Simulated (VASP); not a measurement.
# LuAs (zincblende type) (F-43m) in VASP: notebook

LuAs (zincblende type) is run at these levels: LDA; tasks: single point.

Everything below comes from runs of VASP 6.6.1. Logs are shortened: lines on timing, memory, paths and dates and some standing lists are left out, and cuts for length are marked.

### 1 The cell of the first run

It takes space group F-43m (No. 216, cubic). The conventional cell has a = 5.653 Å, b = 5.653 Å, c = 5.653 Å, α = 90.00°, β = 90.00°, γ = 90.00°. Within 3.2 Å of Lu (site symmetry -43m) lie 4 As at 2.45 Å. Within 3.2 Å of As (site symmetry -43m) lie 4 Lu at 2.45 Å.

### 2 Single point, LDA (22.58 Å³/atom)

Input file INCAR:

```
SYSTEM = LuAs
  ALGO = Normal
  EDIFF = 1E-6
  ENCUT = 520
  GGA = CA
  ISIF = 2
  ISMEAR = -1
  LASPH = .True.
  LCHARG = .True.
  LELF = .True.
  LREAL = .False.
  LVHAR = .True.
  LWAVE = .False.
  NBANDS = 22
  NELM = 80
  PREC = Accurate
  SIGMA = 0.05
```

Input file KPOINTS:

```
k-points
0
Gamma
  11 11 11
  0 0 0
```

Input file POSCAR:

```
LuAs
1.0
    0.0000000000      2.8265532161      2.8265532161
    2.8265532161      0.0000000000      2.8265532161
    2.8265532161      2.8265532161      0.0000000000
Lu As
1 1
Direct
    0.0000000000      0.0000000000      0.0000000000
    0.2500000000      0.2500000000      0.2500000000
```

Potentials or basis: VASP PAW PBE potentials, release 64 (Lu, As).

Run with:

```bash
$ cat potpaw_PBE.64/Lu/POTCAR potpaw_PBE.64/As/POTCAR > POTCAR
$ mpirun -np 1 vasp_std > vasp.out
```

OUTCAR:

```text
SYSTEM = LuAs
   EDIFF = 1E-6
   ENCUT = 520
   GGA = CA
   ISIF = 2
   ISMEAR = -1
   LASPH = .True.
   LREAL = .False.
   NELM = 80
   PREC = Accurate

 ion  position               nearest neighbor table
   1  0.000  0.000  0.000-   2 2.45   2 2.45   2 2.45   2 2.45
   2  0.250  0.250  0.250-   1 2.45   1 2.45   1 2.45   1 2.45

  LATTYP: Found a face centered cubic cell.
 ALAT       =     5.6531064322

  Lattice vectors:

 A1 = (   0.0000000000,   2.8265532161,   2.8265532161)
 A2 = (   2.8265532161,   0.0000000000,   2.8265532161)
 A3 = (   2.8265532161,   2.8265532161,   0.0000000000)

Analysis of symmetry for initial positions (statically):
=====================================================================
 Subroutine PRICEL returns:
 Original cell was already a primitive cell.

 Routine SETGRP: Setting up the symmetry group for a
 face centered cubic supercell.

 Subroutine GETGRP returns: Found 24 space group operations
 (whereof 24 operations were pure point group operations)
 out of a pool of 48 trial point group operations.

The static configuration has the point symmetry T_d .

Analysis of symmetry for dynamics (positions and initial velocities):
=====================================================================
 Subroutine PRICEL returns:
 Original cell was already a primitive cell.

 Routine SETGRP: Setting up the symmetry group for a
 face centered cubic supercell.

 Subroutine GETGRP returns: Found 24 space group operations
 (whereof 24 operations were pure point group operations)
 out of a pool of 48 trial point group operations.

The dynamic configuration has the point symmetry T_d .

 Subroutine INISYM returns: Found 24 space group operations
 (whereof 24 operations are pure point group operations),
 and found     1 'primitive' translations

----------------------------------------------------------------------------------------

                                     Primitive cell

  volume of cell :      45.1649

  direct lattice vectors                    reciprocal lattice vectors
     0.000000000  2.826553216  2.826553216    -0.176893892  0.176893892  0.176893892
     2.826553216  0.000000000  2.826553216     0.176893892 -0.176893892  0.176893892
     2.826553216  2.826553216  0.000000000     0.176893892  0.176893892 -0.176893892

  length of vectors
     3.997349893  3.997349893  3.997349893     0.306389209  0.306389209  0.306389209

  position of ions in fractional coordinates (direct lattice)
     0.000000000  0.000000000  0.000000000
     0.250000000  0.250000000  0.250000000

  ion indices of the primitive-cell ions
   primitive index   ion index
                 1           1
                 2           2

----------------------------------------------------------------------------------------

 KPOINTS: k-points

Automatic generation of k-mesh.
 Grid dimensions read from file:
 generate k-points for:   11   11   11

 Generating k-lattice:

  Cartesian coordinates                     Fractional coordinates (reciprocal lattice)
    -0.016081263  0.016081263  0.016081263     0.090909091  0.000000000  0.000000000
     0.016081263 -0.016081263  0.016081263     0.000000000  0.090909091  0.000000000
     0.016081263  0.016081263 -0.016081263     0.000000000  0.000000000  0.090909091

  Length of vectors
     0.027853564  0.027853564  0.027853564

  Shift w.r.t. Gamma in fractional coordinates (k-lattice)
     0.000000000  0.000000000  0.000000000

 Subroutine IBZKPT returns following result:
 ===========================================

 Found     56 irreducible k-points:

 Following reciprocal coordinates:
            Coordinates               Weight
  0.000000  0.000000  0.000000      1.000000
  0.090909  0.000000  0.000000      8.000000
  0.181818  0.000000  0.000000      8.000000
  0.272727  0.000000  0.000000      8.000000
  0.363636  0.000000  0.000000      8.000000
  0.454545  0.000000  0.000000      8.000000
[... 16 lines left out ...]
 -0.272727  0.181818  0.000000     24.000000
 -0.181818  0.181818  0.000000     12.000000
 [... further k-points ...]
   k-points           NKPTS =     56   k-points in BZ     NKDIM =     56   number of bands    NBANDS=     22
   number of dos      NEDOS =    301   number of ions     NIONS =      2
   total plane-waves  NPLWV =  27000
   dimension x,y,z NGX =    30 NGY =   30 NGZ =   30
   dimension x,y,z NGXF=    60 NGYF=   60 NGZF=   60
   ions per type =               1   1
   NGX,Y,Z   is equivalent  to a cutoff of  12.48, 12.48, 12.48 a.u.
   NGXF,Y,Z  is equivalent  to a cutoff of  24.95, 24.95, 24.95 a.u.
 SYSTEM =  LuAs
   PREC   = accura    normal or accurate (medium, high low for compatibility)
   ISTART =      0    job   : 0-new  1-cont  2-samecut
   ICHARG =      2    charge: 1-file 2-atom 10-const
   ISPIN  =      1    spin polarized calculation?
   LNONCOLLINEAR =      F non collinear calculations
   LSORBIT =      F    spin-orbit coupling
   LASPH  =      T    aspherical Exc in radial PAW
   ENCUT  =  520.0 eV  38.22 Ry    6.18 a.u.   7.43  7.43  7.43*2*pi/ulx,y,z
   NELM   =     80;   NELMIN=  2; NELMDL= -5     # of ELM steps
   EDIFF  = 0.1E-05   stopping-criterion for ELM
   LREAL  =      F    real-space projection
[... 7 lines left out ...]
   TEBEG  =    0.0;   TEEND  =   0.0 temperature during run
   PSTRESS=    0.0 pullay stress
   NELECT =      30.0000    total number of electrons
   NUPDOWN=      -1.0000    fix difference up-down
   EMIN   =  10.00;   EMAX   =-10.00  energy-range for DOS
   EFERMI =   0.00;   METHOD = LEGACY
   ISMEAR =    -1;   SIGMA  =   0.05  broadening in eV -4-tet -1-fermi 0-gaus
   EFERMI_NEDOS =   21; number of points for ismear=-14 and -15
   IALGO  =     38    algorithm
   IMIX   =      4    mixing-type and parameters
     AMIX     =   0.40;   BMIX     =  1.00
     AMIX_MAG =   1.60;   BMIX_MAG =  1.00
  volume/ion in A,a.u.               =      22.58       152.39
  Fermi-wavevector in a.u.,A,eV,Ry     =   1.428394  2.699274 27.760104  2.040310
  Thomas-Fermi vector in A             =   2.548461
   LORBIT       =      0    0 simple, 1 ext, 2 COOP (PROOUT), +10 PAW based schemes
   GGA     = CA    functional components
   LHFCALC =     F    Hartree Fock is set to
   AEXX    =    0.0000 exact exchange contribution
   IVDW    =     0    specifies the selected vdW correction
   LEPSILON=     F    determine dielectric tensor
   LRPA    =     F    only Hartree local field effects (RPA)
 non-spin polarized calculation
  energy-cutoff  :      520.00
  volume of cell :       45.16
 maximum number of plane-waves:      1243
 NGX is ok and might be reduce to    30
   NGX = 15   NGY = 15   NGZ = 15

 number of electron      30.0000004 magnetization

 Free energy of the ion-electron system (eV)
  ---------------------------------------------------
  ext. energy  EPLUGINS =         0.00000000
  ---------------------------------------------------
  free energy    TOTEN  =       -11.24495449 eV

  energy without entropy =      -11.24494912  energy(sigma->0) =      -11.24495181

 E-fermi :   2.8502     XC(G=0): -10.8434

 val. band max:        2.3716905123   @ k =   0.4545   0.4545   0.0000
 cond. band min:       3.2762914177   @ k =   0.4545   0.4545   0.0000
 fundamental gap:      0.9046009054
 Fermi energy:         2.8501847246

 k-point     1 :       0.0000    0.0000    0.0000
  band No.  band energies     occupation
      1     -52.1160      2.00000
      2     -23.0861      2.00000
      3     -23.0861      2.00000
      4     -23.0861      2.00000
      5      -8.4697      2.00000
      6      -1.3555      2.00000
[... 14 lines left out ...]
     21      10.9432      0.00000
     22      14.1822      0.00000

 k-point     2 :       0.0909    0.0000    0.0000
  band No.  band energies     occupation
      1     -52.1155      2.00000
      2     -23.1039      2.00000
      3     -23.0885      2.00000
      4     -23.0885      2.00000
      5      -8.3712      2.00000
      6      -1.3579      2.00000
[... 14 lines left out ...]
     21      11.2436      0.00000
     22      13.1828      0.00000

 k-point     3 :       0.1818    0.0000    0.0000
  band No.  band energies     occupation
      1     -52.1141      2.00000
      2     -23.1512      2.00000
      3     -23.0950      2.00000
      4     -23.0950      2.00000
      5      -8.1011      2.00000
      6      -1.3631      2.00000
[... 14 lines left out ...]
     21      11.7345      0.00000
     22      11.7345      0.00000

 k-point     4 :       0.2727    0.0000    0.0000
  band No.  band energies     occupation
      1     -52.1124      2.00000
      2     -23.2121      2.00000
      3     -23.1035      2.00000
      4     -23.1035      2.00000
      5      -7.7334      2.00000
      6      -1.3659      2.00000
[... 14 lines left out ...]
     21      11.1273      0.00000
     22      11.1273      0.00000

 k-point     5 :       0.3636    0.0000    0.0000
  band No.  band energies     occupation
      1     -52.1108      2.00000
      2     -23.2671      2.00000
      3     -23.1112      2.00000
      4     -23.1112      2.00000
      5      -7.3810      2.00000
      6      -1.3593      2.00000
[... 417 lines left out ...]
 k-point    22 :      -0.3636    0.1818    0.0000
  band No.  band energies     occupation
      1     -52.1092      2.00000
      2     -23.2781      2.00000
      3     -23.1580      2.00000
      4     -23.1212      2.00000
      5      -7.0260      2.00000
      6      -1.4077      2.00000
[... 14 lines left out ...]
     21      10.0474      0.00000
     22      13.2234      0.00000

 k-point    23 :      -0.2727    0.1818    0.0000
  band No.  band energies     occupation
      1     -52.1103      2.00000
      2     -23.2483      2.00000
      3     -23.1508      2.00000
      4     -23.1116      2.00000
      5      -7.2726      2.00000
      6      -1.3976      2.00000
[... 14 lines left out ...]
     21      11.1635      0.00000
     22      11.6902      0.00000

 k-point    24 :      -0.1818    0.1818    0.0000
  band No.  band energies     occupation
      1     -52.1118      2.00000
      2     -23.2102      2.00000
      3     -23.1330      2.00000
      4     -23.1022      2.00000
      5      -7.6040      2.00000
      6      -1.3837      2.00000
[... 14 lines left out ...]
     21      11.3039      0.00000
     22      12.0892      0.00000

 [... further k-points ...]

------------------------ aborting loop because EDIFF is reached ----------------------------------------

  FORCE on cell =-STRESS in cart. coord.  units (eV):
  Direction    XX          YY          ZZ          XY          YZ          ZX
  --------------------------------------------------------------------------------------
  -------------------------------------------------------------------------------------
  Total        8.0233303      8.0233303      8.0233303     -0.0000000     -0.0000000      0.0000000
  in kB      284.6189146    284.6189146    284.6189146     -0.0000000     -0.0000000      0.0000000
  external PRESSURE =     284.6189146 kB  Pullay stress =       0.0000000 kB

 VOLUME and BASIS-vectors are now :
 -----------------------------------------------------------------------------
  energy-cutoff  :      520.00
  volume of cell :       45.16
      direct lattice vectors                 reciprocal lattice vectors
     0.000000000  2.826553216  2.826553216    -0.176893892  0.176893892  0.176893892
     2.826553216  0.000000000  2.826553216     0.176893892 -0.176893892  0.176893892
     2.826553216  2.826553216  0.000000000     0.176893892  0.176893892 -0.176893892

 POSITION                                       TOTAL-FORCE (eV/Angst)
 -----------------------------------------------------------------------------------
      0.00000      0.00000      0.00000        -0.000000     -0.000000      0.000000
      1.41328      1.41328      1.41328         0.000000      0.000000     -0.000000
 -----------------------------------------------------------------------------------
    total drift:                               -0.000001     -0.000001     -0.000001

  FREE ENERGIE OF THE ION-ELECTRON SYSTEM (eV)
  ---------------------------------------------------
  free  energy   TOTEN  =       -11.2449544865 eV

  energy  without entropy=      -11.2449491249  energy(sigma->0) =      -11.24495181
```

It took 91 s on 1 thread of Intel Xeon 8259CL, shared host; peak memory 0.2 GiB.

What came out:

```yaml
Free_energy: -11.2450 eV
Pressure: 28.5 GPa
Band_gap_on_the_k_mesh: 0.90 eV
```

Caveat: the cell stands under pressure; the PAW data sets were made with another functional, which shifts forces and pressure a little; spin-orbit coupling is left out, which moves the levels of the heavy elements; an odd mesh through Γ misses points on the zone boundary, where band edges can lie.

### 3 Single point, LDA (24.96 Å³/atom)

This run uses another cell than the first one, of 24.96 Å³/atom.

Input file INCAR:

```
  PREC = Accurate
  ENCUT = 520
  EDIFF = 1E-7
  ISMEAR = -1
  SIGMA = 0.05
  LREAL = False
  LASPH = True
  NELM = 100
  ALGO = Normal
  ISIF = 2
  LWAVE = False
  LCHARG = False
  GGA = CA
  NBANDS = 22
```

Input file KPOINTS:

```
regular mesh
0
Gamma
  11 11 11
```

Input file POSCAR:

```
LuAs
1.0
    0.0000000000      2.9224408580      2.9224408580
    2.9224408580      0.0000000000      2.9224408580
    2.9224408580      2.9224408580      0.0000000000
Lu As
1 1
Direct
    0.0000000000      0.0000000000      0.0000000000
    0.2500000000      0.2500000000      0.2500000000
```

Potentials or basis: VASP PAW PBE potentials, release 64 (Lu, As).

Run with:

```bash
$ cat potpaw_PBE.64/Lu/POTCAR potpaw_PBE.64/As/POTCAR > POTCAR
$ mpirun -np 1 vasp_std > vasp.out
```

It took 72 s on 1 thread of Intel Xeon 8259CL, shared host; peak memory 0.2 GiB.

It converged, with:

| Property | Result |
| --- | --- |
| Free energy | -11.8785 eV |
| Pressure | 15.2 GPa |
| Band gap on the k mesh | 1.16 eV |

Levels at points of the mesh, in eV from the valence-band top:
```csv
k point,band 11,band 12,band 13,band 14,band 15,band 16,band 17,band 18,band 19,band 20
"(0.00, 0.00, 0.00)",-3.68,-3.68,-1.15,-1.15,-1.15,3.28,3.68,3.68,8.29,8.29
```

Caveat: the cell stands under pressure; the PAW data sets were made with another functional, which shifts forces and pressure a little; spin-orbit coupling is left out, which moves the levels of the heavy elements; an odd mesh through Γ misses points on the zone boundary, where band edges can lie.

### 4 Single point, LDA (27.34 Å³/atom)

This run uses another cell than the first one, of 27.34 Å³/atom.

Input file INCAR:

```
SYSTEM = LuAs
ALGO = Normal
EDIFF = 1E-7
ENCUT = 520
GGA = CA
ISIF = 2
ISMEAR = -1
LASPH = .TRUE.
LCHARG = .FALSE.
LREAL = .FALSE.
LWAVE = .FALSE.
NBANDS = 22
NELM = 80
PREC = Accurate
SIGMA = 0.05
```

Input file KPOINTS:

```
k-points
0
G
  11 11 11
  0 0 0
```

Input file POSCAR:

```
LuAs
1.0
    0.0000000000      3.0124180751      3.0124180751
    3.0124180751      0.0000000000      3.0124180751
    3.0124180751      3.0124180751      0.0000000000
Lu As
1 1
Direct
    0.0000000000      0.0000000000      0.0000000000
    0.2500000000      0.2500000000      0.2500000000
```

Run with:

```bash
$ cat potpaw_PBE.64/Lu/POTCAR potpaw_PBE.64/As/POTCAR > POTCAR
$ mpirun -np 1 vasp_std > vasp.out
```

It took 78 s on 1 thread of Intel Xeon 8259CL, shared host; peak memory 0.21 GiB.

Results (log left out):

- Free energy: -12.1914 eV
- Pressure: 6.5 GPa
- Band gap on the k mesh: 1.34 eV

Levels at points of the mesh, in eV from the valence-band top:
```
           k point  band 11  band 12  band 13  band 14  band 15  band 16  band 17  band 18  band 19  band 20
(0.00, 0.00, 0.00)    -3.80    -3.80    -0.93    -0.93    -0.93     2.95     3.66     3.66     7.99     7.99
```

Caveat: the cell stands under pressure; the PAW data sets were made with another functional, which shifts forces and pressure a little; spin-orbit coupling is left out, which moves the levels of the heavy elements; an odd mesh through Γ misses points on the zone boundary, where band edges can lie.

### 5 Single point, LDA

This run uses another cell than the first one, of 29.71 Å³/atom.

Input file INCAR:

```
PREC = Accurate
ENCUT = 520
EDIFF = 1E-6
ISMEAR = -1
SIGMA = 0.05
LREAL = False
LASPH = True
NELM = 80
ALGO = Normal
ISIF = 2
LWAVE = False
LCHARG = False
GGA = CA
NBANDS = 22
```

Input file KPOINTS:

```
regular mesh
0
Gamma
  11 11 11
```

Input file POSCAR:

```
LuAs
1.0
    0.0000000000      3.0973192308      3.0973192308
    3.0973192308      0.0000000000      3.0973192308
    3.0973192308      3.0973192308      0.0000000000
Lu As
1 1
Direct
    0.0000000000      0.0000000000      0.0000000000
    0.2500000000      0.2500000000      0.2500000000
```

Run with:

```bash
$ cat potpaw_PBE.64/Lu/POTCAR potpaw_PBE.64/As/POTCAR > POTCAR
$ mpirun -np 1 vasp_std > vasp.out
```

Wall time 1.9 min (1 thread of Intel Xeon 8259CL, shared host); peak memory 0.23 GiB.

Results (log left out):

| Quantity | Value |
| --- | --- |
| Free energy | -12.2887 eV |
| Pressure | 0.5 GPa |
| Band gap on the k mesh | 1.48 eV |

Levels at points of the mesh, in eV from the valence-band top:
| k point | band 11 | band 12 | band 13 | band 14 | band 15 | band 16 | band 17 | band 18 | band 19 | band 20 |
| --- | --- | --- | --- | --- | --- | --- | --- | --- | --- | --- |
| (0.00, 0.00, 0.00) | -3.96 | -3.96 | -0.76 | -0.76 | -0.76 | 2.64 | 3.61 | 3.61 | 7.68 | 7.68 |

Caveat: the PAW data sets were made with another functional, which shifts forces and pressure a little; spin-orbit coupling is left out, which moves the levels of the heavy elements; an odd mesh through Γ misses points on the zone boundary, where band edges can lie.

### 6 Overview

| cell | gap on the mesh (eV) | pressure (GPa) |
| --- | --- | --- |
| a = 3.997 Å, angles 60.0°, 2 atoms | 0.90 | 28.5 |
| a = 4.133 Å, angles 60.0°, 2 atoms | 1.16 | 15.2 |
| a = 4.260 Å, angles 60.0°, 2 atoms | 1.34 | 6.5 |
| a = 4.380 Å, angles 60.0°, 2 atoms | 1.48 | 0.5 |

Alike in all rows: task single point; level LDA; potentials or basis VASP PAW PBE potentials, release 64 (Lu, As); no spin polarisation; k mesh 11 × 11 × 11; cutoff (eV) 520; smearing fermi-dirac 0.05 eV.

Caveats: the PAW data sets were made with another functional, which shifts forces and pressure a little; spin-orbit coupling is left out, which moves the levels of the heavy elements; an odd mesh through Γ misses points on the zone boundary, where band edges can lie; the cell stands under pressure (at least some runs).

Absolute energies hang on the potentials; compare differences alone.
